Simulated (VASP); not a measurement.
Computed with PBE GGA, VASP's PBE PAW potentials (set 64) (plane waves; VASP).

Input for VASP

File KPOINTS:
```
Automatic mesh
0
G
  4 4 4
```

POSCAR:
```
InP
1
    0.0000000000     2.9350000000     2.9350000000
    2.9350000000     0.0000000000     2.9350000000
    2.9350000000     2.9350000000     0.0000000000
In P
1 1
Direct
  0.0000000000   0.0000000000   0.0000000000
  0.2500000000   0.2500000000   0.2500000000
```

### INCAR
```
NELM = 1   # most electronic steps
SYSTEM = InP
PREC = Normal
ALGO = Exact
ISMEAR = 0   # Gaussian
LWAVE = .True.
LOPTICS = .True.
SIGMA = 0.01   # width (eV)
LASPH = .True.
ENCUT = 500
LREAL = .False.
LCHARG = .False.
GGA = PE   # PBE
NBANDS = 100
EDIFF = 1E-8   # SCF stop (eV)
```

POTCAR, in this order: In_d_GW P_GW (PBE.64 set). Program: vasp_std. Read from the step before: WAVECAR.

What VASP printed:

**OSZICAR**
```
       N       E                     dE             d eps       ncg     rms          rms(c)
DIA:   1    -0.828454391723E+01   -0.82845E+01    0.00000E+00     0   0.000E+00
   1 F= -.82845439E+01 E0= -.82845439E+01  d E =-.138542E-89
 imaginary and real dielectric function
```

OUTCAR:
```


 plasma frequency squared (from intraband transitions) (eV^2)
  --------------------------------------------------------------------------------------
       0.000      -0.000       0.000
       0.000       0.000      -0.000
      -0.000       0.000       0.000

 plasma frequency squared (from interband transitions, int dw w eps(2)(w)) (eV^2)
  --------------------------------------------------------------------------------------
     605.631       0.000      -0.000       0.000       0.000      -0.000
      -0.000      -0.000     605.631       0.000      -0.000       0.000
       0.000       0.000      -0.000      -0.000     605.631       0.000
```
(Selected blocks of OUTCAR.)

File OUTCAR:
```
 val. band max:        3.9135589477   @ k =   0.0000   0.0000   0.0000

 cond. band min:       4.5843720783   @ k =   0.0000   0.0000   0.0000



 k-point     1 :       0.0000    0.0000    0.0000
  band No.  band energies     occupation
      1     -10.3271      2.00000
      2     -10.3271      2.00000
      3     -10.3271      2.00000
      4     -10.1800      2.00000
      5     -10.1800      2.00000
      6      -7.5787      2.00000
      7       3.9136      2.00000
      8       3.9136      2.00000
      9       3.9136      2.00000
     10       4.5844      0.00000
     11       7.9724      0.00000
     12       7.9724      0.00000
     13       7.9724      0.00000
     14      12.4596      0.00000
     15      13.2992      0.00000
     16      13.2992      0.00000
     17      15.0699      0.00000
     18      15.0699      0.00000
     19      15.0699      0.00000
     20      17.7927      0.00000
     21      25.4882      0.00000
     22      25.4882      0.00000
     23      25.4882      0.00000
     24      27.7133      0.00000
     25      27.7133      0.00000
     26      27.7133      0.00000
     27      27.9481      0.00000
     28      27.9481      0.00000
     29      27.9481      0.00000
     30      28.5649      0.00000
     31      28.5649      0.00000
     32      36.3163      0.00000
     33      36.8316      0.00000
     34      36.8316      0.00000
     35      36.8316      0.00000
     36      37.2528      0.00000
     37      37.6851      0.00000
     38      37.6851      0.00000
     39      41.1647      0.00000
     40      41.1647      0.00000
     41      41.1647      0.00000
     42      41.2831      0.00000
     43      41.2831      0.00000
     44      41.2831      0.00000
     45      42.1809      0.00000
     46      42.1809      0.00000
     47      42.1809      0.00000
     48      43.8303      0.00000
     49      43.8303      0.00000
     50      43.8303      0.00000
     51      44.4023      0.00000
     52      44.4023      0.00000
...
```

This step diagonalises the Hamiltonian once, starting from the orbitals of the step before, to get many empty bands. It does not itself iterate to self-consistency, so its total energy is only as good as the density it starts from. Unless said otherwise, spin-orbit coupling is left out, though it shifts the bands of the heavy elements here.

The compound is InP in the zinc blende structure. The cell was not relaxed at this level. The k-mesh is coarse (spacing up to 0.46 per Å, 2π included), so the numbers may not be converged in it.
